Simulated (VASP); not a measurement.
A cell of BN (hex) near equilibrium:

```xyz
4
Lattice="1.2564 -2.1762 0.0000 1.2564 2.1762 0.0000 0.0000 0.0000 7.6483" Properties=species:S:1:pos:R:3 pbc="T T T"
B      1.2564     0.7254     1.9121
B      1.2564    -0.7254     5.7362
N      1.2564    -0.7254     1.9121
N      1.2564     0.7254     5.7362
```

All values below come from PBE GGA, VASP's PBE PAW potentials (set 64) (plane waves; VASP).

Without a dispersion term in the relaxation, distances and binding between the weakly bound layers, chains or molecules are unreliable, and so is what depends on them.

```csv
run,ΔE (meV/atom),σxx,σyy,σzz,"largest shear component, with its sign (GPa)"
as it is,0.0,-0.29,-0.29,0.19,0.00
after one change,2.6,1.18,7.80,0.19,0.00
```
Stress is in GPa, positive when the cell is compressed.

Name the change that produced these shifts.
A) uniaxial strain of -1.0 % along y
B) uniaxial strain of -2.0 % along z
C) isotropic strain of -3.0 %
D) biaxial strain of -4.0 % in the xz plane

A, uniaxial strain of -1.0 % along y

The compound is BN in the hex structure.
